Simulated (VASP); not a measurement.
# TePd (zincblende type) (F-43m) in VASP: electric field gradients with PBE

Aim: the electric field gradients of TePd (zincblende type) with PBE.

Program: VASP 6.6.1. These are calculated values, not measurements. Logs are shortened: lines on timing, memory, paths and dates and some standing lists are left out, and cuts for length are marked.

**1. The cell of the first run**

The structure is cubic, space group F-43m (No. 216). The conventional cell has a = 6.051 Å, b = 6.051 Å, c = 6.051 Å, α = 90.00°, β = 90.00°, γ = 90.00°. Within 3.5 Å of Pd (site symmetry -43m) lie 4 Te at 2.62 Å. Te (site symmetry -43m) has 4 Pd at 2.62 Å within 3.5 Å.

**2. Electric field gradients, PBE, non-collinear spin, zero start, spin-orbit coupling**

File INCAR:

```
SYSTEM = TePd
  PREC = Accurate
  ENCUT = 400
  EDIFF = 1E-8
  ISMEAR = -1
  SIGMA = 0.08
  LREAL = .FALSE.
  LASPH = .TRUE.
  NELM = 200
  ALGO = Normal
  ISIF = 2
  LWAVE = .FALSE.
  LCHARG = .FALSE.
  MAGMOM = 0 0 0 0 0 0
  LORBIT = 11
  LSORBIT = .TRUE.
  GGA_COMPAT = .FALSE.
  LORBMOM = .TRUE.
  LMAXMIX = 4
  GGA = PE
  LEFG = .TRUE.
  NBANDS = 28
```

File KPOINTS:

```
regular mesh
0
G
  11 11 11
  0 0 0
```

File POSCAR:

```
TePd
1.0
    0.0000000000      3.0253959600      3.0253959600
    3.0253959600      0.0000000000      3.0253959600
    3.0253959600      3.0253959600      0.0000000000
Pd Te
1 1
Direct
    0.0000000000      0.0000000000      0.0000000000
    0.2500000000      0.2500000000      0.2500000000
```

Potentials or basis: VASP PAW PBE potentials, release 64 (Pd, Te).

Launch:

```
> cat potpaw_PBE.64/Pd/POTCAR potpaw_PBE.64/Te/POTCAR > POTCAR
> mpirun -np 1 vasp_ncl > vasp.out
```

OUTCAR:

```text
SYSTEM = TePd
   PREC = Accurate
   ENCUT = 400
   EDIFF = 1E-8
   ISMEAR = -1
   LREAL = .FALSE.
   LASPH = .TRUE.
   NELM = 200
   ISIF = 2
   LORBIT = 11
   LSORBIT = .TRUE.
   GGA = PE

 ion  position               nearest neighbor table
   1  0.000  0.000  0.000-   2 2.62   2 2.62   2 2.62   2 2.62
   2  0.250  0.250  0.250-   1 2.62   1 2.62   1 2.62   1 2.62

  LATTYP: Found a face centered cubic cell.
 ALAT       =     6.0507919200

  Lattice vectors:

 A1 = (   0.0000000000,   3.0253959600,   3.0253959600)
 A2 = (   3.0253959600,   0.0000000000,   3.0253959600)
 A3 = (   3.0253959600,   3.0253959600,   0.0000000000)

Analysis of symmetry for initial positions (statically):
=====================================================================
 Subroutine PRICEL returns:
 Original cell was already a primitive cell.

 Routine SETGRP: Setting up the symmetry group for a
 face centered cubic supercell.

 Subroutine GETGRP returns: Found 24 space group operations
 (whereof 24 operations were pure point group operations)
 out of a pool of 48 trial point group operations.

The static configuration has the point symmetry T_d .

Analysis of symmetry for dynamics (positions and initial velocities):
=====================================================================
 Subroutine PRICEL returns:
 Original cell was already a primitive cell.

 Routine SETGRP: Setting up the symmetry group for a
 face centered cubic supercell.

 Subroutine GETGRP returns: Found 24 space group operations
 (whereof 24 operations were pure point group operations)
 out of a pool of 48 trial point group operations.

The dynamic configuration has the point symmetry T_d .

Analysis of structural, dynamic, and magnetic symmetry:
=====================================================================
 Subroutine PRICEL returns:
 Original cell was already a primitive cell.

 Routine SETGRP: Setting up the symmetry group for a
 face centered cubic supercell.

 Subroutine GETGRP returns: Found 24 space group operations
 (whereof 24 operations were pure point group operations)
 out of a pool of 48 trial point group operations.

The overall configuration has the point symmetry T_d .

 Subroutine INISYM returns: Found 24 space group operations
 (whereof 24 operations are pure point group operations),
 and found     1 'primitive' translations

----------------------------------------------------------------------------------------

                                     Primitive cell

  volume of cell :      55.3830

  direct lattice vectors                    reciprocal lattice vectors
     0.000000000  3.025395960  3.025395960    -0.165267623  0.165267623  0.165267623
     3.025395960  0.000000000  3.025395960     0.165267623 -0.165267623  0.165267623
     3.025395960  3.025395960  0.000000000     0.165267623  0.165267623 -0.165267623

  length of vectors
     4.278555998  4.278555998  4.278555998     0.286251920  0.286251920  0.286251920

  position of ions in fractional coordinates (direct lattice)
     0.000000000  0.000000000  0.000000000
     0.250000000  0.250000000  0.250000000

  ion indices of the primitive-cell ions
   primitive index   ion index
                 1           1
                 2           2

----------------------------------------------------------------------------------------

 KPOINTS: regular mesh

Automatic generation of k-mesh.
 Grid dimensions read from file:
 generate k-points for:   11   11   11

 Generating k-lattice:

  Cartesian coordinates                     Fractional coordinates (reciprocal lattice)
    -0.015024329  0.015024329  0.015024329     0.090909091  0.000000000  0.000000000
[... 872 lines left out ...]
  external PRESSURE =      -1.8861734 kB  Pullay stress =       0.0000000 kB

 VOLUME and BASIS-vectors are now :
 -----------------------------------------------------------------------------
  energy-cutoff  :      400.00
  volume of cell :       55.38
      direct lattice vectors                 reciprocal lattice vectors
     0.000000000  3.025395960  3.025395960    -0.165267623  0.165267623  0.165267623
     3.025395960  0.000000000  3.025395960     0.165267623 -0.165267623  0.165267623
     3.025395960  3.025395960  0.000000000     0.165267623  0.165267623 -0.165267623

 POSITION                                       TOTAL-FORCE (eV/Angst)
 -----------------------------------------------------------------------------------
      0.00000      0.00000      0.00000         0.000000      0.000000      0.000000
      1.51270      1.51270      1.51270        -0.000000     -0.000000     -0.000000
 -----------------------------------------------------------------------------------
    total drift:                                0.000001      0.000001      0.000001

  FREE ENERGIE OF THE ION-ELECTRON SYSTEM (eV)
  ---------------------------------------------------
  free  energy   TOTEN  =        -8.8301986795 eV

  energy  without entropy=       -8.7918001763  energy(sigma->0) =       -8.81099943

 Electric field gradients (V/A^2)
---------------------------------------------------------------------
 ion       V_xx      V_yy      V_zz      V_xy      V_xz      V_yz
---------------------------------------------------------------------
   1      -0.000    -0.000    -0.000     0.001     0.001     0.001
   2      -0.000    -0.000     0.000     0.000     0.000     0.000
---------------------------------------------------------------------

 Electric field gradients after diagonalization (V/A^2)
 (convention: |V_zz| > |V_xx| > |V_yy|)
----------------------------------------------------------------------
 ion       V_xx      V_yy      V_zz     asymmetry (V_yy - V_xx)/ V_zz
----------------------------------------------------------------------
   1      -0.001    -0.001     0.003       0.000
   2      -0.000    -0.000     0.001       0.000
----------------------------------------------------------------------

           NMR quadrupolar parameters

 Cq : quadrupolar parameter    Cq=e*Q*V_zz/h
 eta: asymmetry parameters     (V_yy - V_xx)/ V_zz
 Q  : nuclear electric quadrupole moment in mb (millibarn)
----------------------------------------------------------------------
 ion       Cq(MHz)       eta       Q (mb)
----------------------------------------------------------------------
   1       0.000       0.000       1.000
   2       0.000       0.000       1.000
----------------------------------------------------------------------

 orbital moment (x)

 # of ion     p       d       tot
 ----------------------------------------
  1        -0.000  -0.000  -0.000
  2         0.000   0.000   0.000
 ----------------------------------------
           -0.000  -0.000  -0.000

 orbital moment (y)

 # of ion     p       d       tot
 ----------------------------------------
  1        -0.000   0.000   0.000
  2         0.000   0.000   0.000
 ----------------------------------------
           -0.000   0.000   0.000

 orbital moment (z)

 # of ion     p       d       tot
 ----------------------------------------
  1         0.000  -0.000  -0.000
  2         0.000  -0.000  -0.000
 ----------------------------------------
            0.000  -0.000  -0.000

 Spin-Orbit-Coupling matrix elements

 Ion:    1  E_soc:     -0.0607727
 l=   1
     0.0000000    -0.0023622    -0.0023622
    -0.0023622     0.0000000    -0.0023622
    -0.0023622    -0.0023622     0.0000000
 l=   2
     0.0000000    -0.0011989     0.0000000    -0.0011989    -0.0065677
    -0.0011989     0.0000000    -0.0049258    -0.0011989    -0.0016419
     0.0000000    -0.0049258     0.0000000    -0.0049258     0.0000000
    -0.0011989    -0.0011989    -0.0049258     0.0000000    -0.0016419
    -0.0065677    -0.0016419     0.0000000    -0.0016419     0.0000000
 l=   3
     0.0000000     0.0000000     0.0000000     0.0000000     0.0000000     0.0000000     0.0000000
     0.0000000     0.0000000     0.0000000     0.0000000     0.0000000     0.0000000     0.0000000
     0.0000000     0.0000000     0.0000000     0.0000000     0.0000000     0.0000000     0.0000000
     0.0000000     0.0000000     0.0000000     0.0000000     0.0000000     0.0000000     0.0000000
     0.0000000     0.0000000     0.0000000     0.0000000     0.0000000     0.0000000     0.0000000
     0.0000000     0.0000000     0.0000000     0.0000000     0.0000000     0.0000000     0.0000000
     0.0000000     0.0000000     0.0000000     0.0000000     0.0000000     0.0000000     0.0000000

 Ion:    2  E_soc:     -0.2082214
 l=   1
     0.0000000    -0.0344150    -0.0344150
    -0.0344150     0.0000000    -0.0344150
    -0.0344150    -0.0344150     0.0000000
 l=   2
     0.0000000    -0.0000957     0.0000000    -0.0000957    -0.0001928
    -0.0000957     0.0000000    -0.0001446    -0.0000957    -0.0000482
     0.0000000    -0.0001446     0.0000000    -0.0001446     0.0000000
    -0.0000957    -0.0000957    -0.0001446     0.0000000    -0.0000482
    -0.0001928    -0.0000482     0.0000000    -0.0000482     0.0000000
 l=   3
     0.0000000     0.0000000     0.0000000     0.0000000     0.0000000     0.0000000     0.0000000
     0.0000000     0.0000000     0.0000000     0.0000000     0.0000000     0.0000000     0.0000000
     0.0000000     0.0000000     0.0000000     0.0000000     0.0000000     0.0000000     0.0000000
     0.0000000     0.0000000     0.0000000     0.0000000     0.0000000     0.0000000     0.0000000
     0.0000000     0.0000000     0.0000000     0.0000000     0.0000000     0.0000000     0.0000000
     0.0000000     0.0000000     0.0000000     0.0000000     0.0000000     0.0000000     0.0000000
     0.0000000     0.0000000     0.0000000     0.0000000     0.0000000     0.0000000     0.0000000

 total charge

# of ion       s       p       d       tot
------------------------------------------
    1        0.477   0.428   8.566   9.471
    2        1.368   1.889   0.077   3.334
--------------------------------------------------
tot          1.845   2.318   8.643  12.805

 magnetization (x)

# of ion       s       p       d       tot
------------------------------------------
    1       -0.000  -0.000   0.000   0.000
    2        0.000   0.000  -0.000   0.000
--------------------------------------------------
tot         -0.000  -0.000   0.000   0.000

 magnetization (y)

# of ion       s       p       d       tot
------------------------------------------
    1        0.000  -0.000   0.000   0.000
    2       -0.000   0.000  -0.000  -0.000
--------------------------------------------------
tot         -0.000  -0.000   0.000   0.000

 magnetization (z)

# of ion       s       p       d       tot
------------------------------------------
    1       -0.000   0.000  -0.000  -0.000
    2        0.000   0.000  -0.000   0.000
--------------------------------------------------
tot         -0.000   0.000  -0.000  -0.000
```

Wall time 7 min (1 thread of Oxide Virtual Turin-like, shared host); peak memory 0.3 GiB.

What came out:

| Item | Value |
| --- | --- |
| Free energy | -8.8302 eV |
| Pressure | -0.2 GPa |
| Net moment | 0.00 μB per cell |
| Largest electric field gradient by atom | under 0.05 V/Å² on every atom |
| Valence electrons inside the program's atomic spheres | Pd 9.47; Te 3.33 |

Moments on the atoms (μB; x, y, z):
```
Pd  0.00 0.00 0.00
Te  0.00 0.00 0.00
```
